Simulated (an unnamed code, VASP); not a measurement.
## W2CSO (W2COS MXene bilayer, AA) in two plane-wave programs

One calculation is typed for both programs; each brings its own data sets. How far apart do they land? The cell is taken from a series of runs on this material, whose earlier steps may have relaxed, scaled, displaced or heated it; both programs get it as it stands.

Method: plane waves, with VASP 6.6.1 beside it; r2SCAN with D4, in the unnamed code.

**1. The starting structure**

The cell holds 10 atoms: 2 S, 4 W, 2 C and 2 O. Cell: a = 3.167 Å, b = 3.167 Å, c = 30.601 Å, α = 90.0°, β = 90.0°, γ = 120.0°. Vacuum lies along c.

As a file:

```cif
data_structure
_symmetry_space_group_name_H-M 'P 1'
_symmetry_Int_Tables_number 1
_cell_length_a 3.1669
_cell_length_b 3.1669
_cell_length_c 30.6012
_cell_angle_alpha 90.000
_cell_angle_beta 90.000
_cell_angle_gamma 120.000
_cell_volume 265.79
loop_
_atom_site_label
_atom_site_type_symbol
_atom_site_fract_x
_atom_site_fract_y
_atom_site_fract_z
_atom_site_occupancy
S1 S 0.33333 0.66667 0.29411 1
S2 S 0.33333 0.66667 0.54593 1
W3 W 0.66667 0.33333 0.34757 1
W4 W 0.33333 0.66667 0.41824 1
W5 W 0.66667 0.33333 0.59926 1
W6 W 0.33333 0.66667 0.67021 1
C7 C 0.00000 0.00000 0.38382 1
C8 C 0.00000 0.00000 0.63565 1
O9 O 0.66667 0.33333 0.45411 1
O10 O 0.66667 0.33333 0.70589 1
```

**2. The unnamed code: single point, r2SCAN with D4**

The unnamed code runs on its default PAW (the set named soft_2) files.

With cell and atoms fixed, the geometry can't cause a difference; cores, projectors, grids and the points listed under the comparison can.

Contents of input.yaml:

```yaml
crystal:
  lattice:
    - [3.1668840717, 0.0, 0.0]
    - [-1.5834420358, 2.7426020569, 0.0]
    - [0.0, 0.0, 30.6012095887]
  atoms:
    - { symbol: S, position: [0.3333333333, 0.6666666667, 0.2941060213] }
    - { symbol: W, position: [0.6666666667, 0.3333333333, 0.3475674244] }
    - { symbol: C, position: [0.0, 0.0, 0.3838197593] }
    - { symbol: W, position: [0.3333333333, 0.6666666667, 0.4182419006] }
    - { symbol: O, position: [0.6666666667, 0.3333333333, 0.454109311] }
    - { symbol: S, position: [0.3333333333, 0.6666666667, 0.5459287288] }
    - { symbol: W, position: [0.6666666667, 0.3333333333, 0.5992595462] }
    - { symbol: C, position: [0.0, 0.0, 0.6356480714] }
    - { symbol: W, position: [0.3333333333, 0.6666666667, 0.6702116803] }
    - { symbol: O, position: [0.6666666667, 0.3333333333, 0.7058939787] }
kpoints:
  mp_grid: { grid: [18, 18, 1] }
  band_path:
    path: [[0, 0, 0], [0.5, 0, 0], [0.33333333, 0.33333333, 0], [0, 0, 0]]
    npoints: 16
hamiltonian:
  xc: r2scan
  dispersion: d4
scf:
  occupations: { method: fermi_dirac, width: 0.05 }
  convergence: { dr2_threshold: 1.0e-10 }
efield:
  axis: 3
  dipole_correction: true
  ramp_position: 0.97
  ramp_width: 0.06
  amplitude: 0
output:
  dos: { projected: true, e_range: [-6, 5] }
  bader: true
  write_potential: true
  write_density: true
  volumetric_format: npy
  elf: true
```

On the command line:

```sh
$ dft run input.yaml --threads 4 --pin off --max-ram 12288MiB --backend cpu --events-out ev --progress --plain --runs-dir out
```

Numbers of over 12 decimals in the logs are rounded to 6 here.

The program printed:

```text
Engine: dft, x86_64-unknown-linux-gnu
Pseudopotentials: kind: paw
Pseudopotential: S, paw, valence charge 6, recommended cutoff 500 eV (meta_gga), S.paw
Pseudopotential: W, paw, valence charge 14, recommended cutoff 500 eV (meta_gga), W.paw
Pseudopotential: C, paw, valence charge 4, recommended cutoff 500 eV (meta_gga), C.paw
Pseudopotential: O, paw, valence charge 6, recommended cutoff 500 eV (meta_gga), O.paw
Functional definition: r2SCAN
  parameter k0 = 0.174
  parameter k1 = 0.065
  parameter a1 = 4.9479
  exchange = r2scan_x(k0 = k0, k1 = k1, a1 = a1)
  correlation = r2scan_c
Crystal: 10 atoms, lattice volume = 265.787 Å³
Basis set: ecut = 500 eV, 6705 PW (Γ), exchange–correlation on 96×96×900 points (64 copies of the dense FFT grid, shifted against one another)
Bands: 54, of which v1, the nominal top of the filled ones, is band 44 counted from 1 (43 counted from 0)
Symmetry: 6 space group operations
Space group: P3m1 (ITA 156), of the structure as read, at distance tolerance 6.4e-5 Å
k-points: 37 of 324 (time reversal used)
Non-local potential: S, projectors of the file, l = 0: 2, l = 1: 2, l = 2: 2
Non-local potential: W, projectors of the file, l = 0: 3, l = 1: 2, l = 2: 2, l = 3: 1
Non-local potential: C, projectors of the file, l = 0: 2, l = 1: 2, l = 2: 1
Non-local potential: O, projectors of the file, l = 0: 2, l = 1: 2, l = 2: 1
PAW form: soft (Blöchl's): semilocal exchange-correlation on the pseudo side does not see the compensation charge
PAW frozen core: S, regenerated for the run's functional (the file was generated under x = pbe(κ = 0.804, μ = 0.219515), c = pbe(β = 0.066725))
PAW frozen core: W, regenerated for the run's functional (the file was generated under x = pbe(κ = 0.804, μ = 0.219515), c = pbe(β = 0.066725))
PAW frozen core: C, regenerated for the run's functional (the file was generated under x = pbe(κ = 0.804, μ = 0.219515), c = pbe(β = 0.066725))
PAW frozen core: O, regenerated for the run's functional (the file was generated under x = pbe(κ = 0.804, μ = 0.219515), c = pbe(β = 0.066725))
PAW one-centre angular grid: S, 302 points (default); XC on 160 Gauss nodes
PAW one-centre angular grid: W, 590 points (default); XC on 160 Gauss nodes
PAW one-centre angular grid: C, 302 points (default); XC on 239 of its mesh's 2573 points in the sphere
PAW one-centre angular grid: O, 302 points (default); XC on 160 Gauss nodes
Initial density: superposition of atomic densities (neutral atoms: chi_scale 0, normalization atom), corrected by the library's trained network
Initial wavefunctions: pseudopotential atomic-orbital guess
Functional: x = r2scan, c = r2scan; τ floored in thin density (d = 2e-4 eV/Å³)
SCF iter   1: F=—  HF=-45043.124379 eV  |F-HF|=—  |Δ(HF+E_count)|=         —  Δρ=1.15e-2  dr2=3.18e0  dr2_τ=6.98e-1  ethr=1.77e-3  p=-0.012 e·Å  D=-8.31e-3 V/Å  ΔV_dip=0.25 eV  dr2_dipole=1.57e0  V_vac-E_F(+/−)=5.67/5.41 eV  ⟨swp⟩=9.9  Hψ=11002  notcnv=0
efield: sawtooth ramp at fractional position 0.9700 (set: `efield.ramp_position`, or a place that a band, a saddle search or an elastic batch's reference lends), width 0.0600; the density the first Hamiltonian is built on has a dipole p = -0.012 e·Å; the dipole correction subtracts the counter field D = -8.31e-3 V/Å, which shifts the + side's vacuum level by +0.25 eV against the − side's; the planar-averaged density in the ramp window peaks in size at 1.7e-5 e/Å³
preconditioner: auto → LDOS  [metal: Δε(μ)=0.009 eV  Ē_g=9.249 eV  σ=0.050 eV  W_gap=0.04  n_scr=22 (ndim 8)  ℏωp=17.0 eV  f_vac=0.504  D(μ)=3.03/eV (n_scr^D=12)  β→1.0]
SCF iter   2: F=—  HF=-45043.294057 eV  |F-HF|=—  |Δ(HF+E_count)|=   1.70e-1  Δρ=6.49e-3  dr2=2.30e-1  dr2_τ=3.56e-2  ethr=1.77e-3  p=-0.032 e·Å  D=-2.18e-2 V/Å  ΔV_dip=0.67 eV  dr2_dipole=2.79e-2  V_vac-E_F(+/−)=5.85/5.19 eV  ⟨swp⟩=2.4  Hψ=3106  notcnv=0  defer=65
SCF iter   3: F=—  HF=-45043.282147 eV  |F-HF|=—  |Δ(HF+E_count)|=   1.19e-2  Δρ=1.65e-3  dr2=1.78e-2  dr2_τ=1.68e-3  ethr=2.61e-4  p=-0.040 e·Å  D=-2.73e-2 V/Å  ΔV_dip=0.83 eV  dr2_dipole=2.66e-4  V_vac-E_F(+/−)=5.87/5.04 eV  ⟨swp⟩=3.1  Hψ=3053  notcnv=0  defer=68
SCF iter   4: F=—  HF=-45043.281051 eV  |F-HF|=—  |Δ(HF+E_count)|=   1.10e-3  Δρ=4.22e-4  dr2=4.11e-4  dr2_τ=5.61e-5  ethr=2.02e-5  p=-0.037 e·Å  D=-2.54e-2 V/Å  ΔV_dip=0.78 eV  dr2_dipole=8.49e-6  V_vac-E_F(+/−)=5.89/5.11 eV  ⟨swp⟩=2.1  Hψ=3117  notcnv=0  defer=65
SCF iter   5: F=—  HF=-45043.281277 eV  |F-HF|=—  |Δ(HF+E_count)|=   2.26e-4  Δρ=1.67e-4  dr2=1.66e-4  dr2_τ=1.12e-5  ethr=4.67e-7  p=-0.038 e·Å  D=-2.61e-2 V/Å  ΔV_dip=0.80 eV  dr2_dipole=8.00e-5  V_vac-E_F(+/−)=5.89/5.09 eV  ⟨swp⟩=3.0  Hψ=4176  notcnv=0  defer=65
SCF iter   6: F=—  HF=-45043.281307 eV  |F-HF|=—  |Δ(HF+E_count)|=   2.97e-5  Δρ=5.49e-5  dr2=1.94e-5  dr2_τ=6.55e-7  ethr=1.89e-7  p=-0.038 e·Å  D=-2.58e-2 V/Å  ΔV_dip=0.79 eV  dr2_dipole=5.28e-6  V_vac-E_F(+/−)=5.88/5.10 eV  ⟨swp⟩=2.0  Hψ=2721  notcnv=0  defer=65
SCF iter   7: F=—  HF=-45043.281318 eV  |F-HF|=—  |Δ(HF+E_count)|=   1.12e-5  Δρ=1.35e-5  dr2=6.27e-7  dr2_τ=5.07e-8  ethr=2.20e-8  p=-0.038 e·Å  D=-2.58e-2 V/Å  ΔV_dip=0.79 eV  dr2_dipole=2.12e-8  V_vac-E_F(+/−)=5.89/5.10 eV  ⟨swp⟩=2.2  Hψ=3059  notcnv=0  defer=65
SCF iter   8: F=—  HF=-45043.281298 eV  |F-HF|=—  |Δ(HF+E_count)|=   1.97e-5  Δρ=5.47e-6  dr2=1.25e-7  dr2_τ=8.85e-9  ethr=7.12e-10  p=-0.038 e·Å  D=-2.58e-2 V/Å  ΔV_dip=0.79 eV  dr2_dipole=1.16e-9  V_vac-E_F(+/−)=5.89/5.10 eV  ⟨swp⟩=3.1  Hψ=4249  notcnv=0  defer=65
SCF iter   9: F=—  HF=-45043.281298 eV  |F-HF|=—  |Δ(HF+E_count)|=   1.12e-7  Δρ=1.94e-6  dr2=9.63e-9  dr2_τ=1.24e-9  ethr=1.42e-10  p=-0.038 e·Å  D=-2.58e-2 V/Å  ΔV_dip=0.79 eV  dr2_dipole=1.18e-9  V_vac-E_F(+/−)=5.89/5.10 eV  ⟨swp⟩=2.4  Hψ=3322  notcnv=0  defer=65
SCF iter  10: F=—  HF=-45043.281298 eV  |F-HF|=—  |Δ(HF+E_count)|=   2.08e-8  Δρ=5.04e-7  dr2=7.52e-10  dr2_τ=9.89e-11  ethr=1.09e-11  p=-0.038 e·Å  D=-2.58e-2 V/Å  ΔV_dip=0.79 eV  dr2_dipole=8.53e-11  V_vac-E_F(+/−)=5.89/5.10 eV  ⟨swp⟩=3.1  Hψ=4130  notcnv=0  defer=65
SCF iter  11: F=-45043.281298 eV  HF=-45043.281298 eV  |F-HF|=1.44e-9  |Δ(HF+E_count)|=   1.80e-9  Δρ=1.65e-7  dr2=5.85e-11  dr2_τ=7.09e-12  ethr=1.00e-12  p=-0.038 e·Å  D=-2.58e-2 V/Å  ΔV_dip=0.79 eV  dr2_dipole=3.58e-12  V_vac-E_F(+/−)=5.89/5.10 eV  ⟨swp⟩=11.5  Hψ=7319  notcnv=0
SCF 1 converged in 11 iterations: F = -45043.281298 eV  dr2 = 5.85e-11
  greatest PAW one-centre occupation: 0.999 electrons in one spin orbital (limit 2), on the W atom at site 8 (counted from 0), in its partial waves of l = 0
NSCF: frozen V_eff on 49 k-points
efield: sawtooth ramp at fractional position 0.9700 (kept from the solve that this one continues, or follows in the run), width 0.0600; the density the first Hamiltonian is built on has a dipole p = -0.038 e·Å; the dipole correction subtracts the counter field D = -2.58e-2 V/Å, which shifts the + side's vacuum level by +0.79 eV against the − side's; the planar-averaged density in the ramp window peaks in size at 3.7e-7 e/Å³
WARN: The output density's exchange-correlation potential varies sharply where the density is thin. Do not read a vacuum level from v_tot or v_xc, or from such a field of the output density. On a cell that repeats whose density bears no net charge and no dipole along the vacuum's axis use v_es (v_loc + v_h of the components); under efield.dipole_correction with no amplitude use v_es + v_field, which holds any externa [...]
SCF converged after 11 iterations
Free energy (F): -45043.281298 eV
Harris-Foulkes:  -45043.281298 eV  (|F-HF|=1.44e-9)
Internal energy: -45043.254214 eV  (E = F + TS)
E sigma→0 (E₀):  -45043.267756 eV
Entropy (-TS):   -0.027084 eV (-2.708 meV/atom)
Fermi energy:    4.718861 eV
Dipole field:    D = -0.025776 V/Å  (p = -0.037860 e·Å, saw-weighted, corrected)
Work function:   Φ+ = 5.8856 eV   Φ− = 5.0968 eV
Levels:          The Fermi level and band energies are counted from a zero that moves with the ramp; work functions are not
--- Per-component energies (eV) ---
  E_band       = -1601.969522
  E_kinetic    = 2557.946399
  E_local      = -121199.876033  (includes V_loc(G=0)·N_el)
  E_nonlocal   = 207.160041
  E_hartree    = 59476.042121
  E_xc         = -1424.017965
  E_vxc        = -1574.299511  (∫ρ·V_xc dr)
  E_paw        = -36111.811166  (= ΣΔE_a)
  E_vpaw       = -628.510132  (= ΣTr[D̂ρ^β])
  E_aug_tail   = 0.001768  (compensation charges beyond the density's cutoff)
  E_vtau       = 83.072000  (kinetic-family band-sum trace: ∫τ·v_τ [+ j·A + Jᵃ·Aᵃ] dr)
  E_efield     = 0.000488  (sawtooth field / dipole correction)
  E_vefield    = 0.452172  (∫n·V_field dr)
  E_ewald      = 51455.184555
  E_disp       = -1.199666  (pairwise vdW)
  E_core_change = -2.684758  (= ΣΔE_core)
  E_smearing   = -0.027084  (= −TS)
  E_closure    = -0.000000  (closes the sum)
  Σ components = -45043.281298   (vs F -45043.281298, Δ=0.00e0)
--- Band table (eV; the first three rows and the last of 37) ---
  k-point 0: bands = [... 40 lower, 3.2960, 3.2960, 3.3357, 3.3357, 3.6337, 3.7311, 5.4775, 5.4775, ... 6 higher]
  k-point 1: bands = [... 40 lower, 3.0312, 3.0738, 3.4023, 3.4473, 3.8932, 3.9775, 5.5167, 5.5292, ... 6 higher]
  k-point 2: bands = [... 40 lower, 2.6464, 2.7184, 3.5957, 3.6484, 4.2035, 4.3087, 5.5912, 5.6026, ... 6 higher]
  k-point 36: bands = [... 40 lower, 3.7322, 3.9050, 4.0121, 4.0841, 4.3876, 4.4402, 6.2219, 6.3712, ... 6 higher]
--- Bader charges: 10 sites ---
  site symbol  charge [e]  shift [e]
     0      S     -0.7715     0.0018
     1      W      1.6308     0.0037
     2      C     -1.7494     0.0036
     3      W      2.0463     0.0023
     4      O     -1.1852     0.0006
     5      S     -0.7450     0.0018
     6      W      1.6336     0.0037
     7      C     -1.7526     0.0036
     8      W      2.0624     0.0023
     9      O     -1.1694     0.0006
  estimated error of the sums over rays = 9.9e-4 e
```

It took 45 s on 4 threads of Intel Xeon 6975P-C (Granite Rapids), shared host; peak memory 1.6 GiB.

In the SCF lines HF is the Harris–Foulkes energy and dr2 the Hartree energy of the density residual, in eV; the loop may stop once dr2 is under the threshold and the program's other checks hold. Hψ counts applications of the Hamiltonian.

[end of part 1 of 2]

[Lines on the potential files, build, host, timing and source positions are cut from VASP's logs without a mark.]

[Logs are printed without paths, hosts, clocks, repeated set-up lines and the standing remarks that a program may print on its own settings, such as how far it seeks lower states.]

[Hosts, paths, dates, database ids (printed as entryN), source tags and the programs' standing remarks are cut or masked in the printed files.]

[VASP runs that did not converge can be left out without a line of their own.]
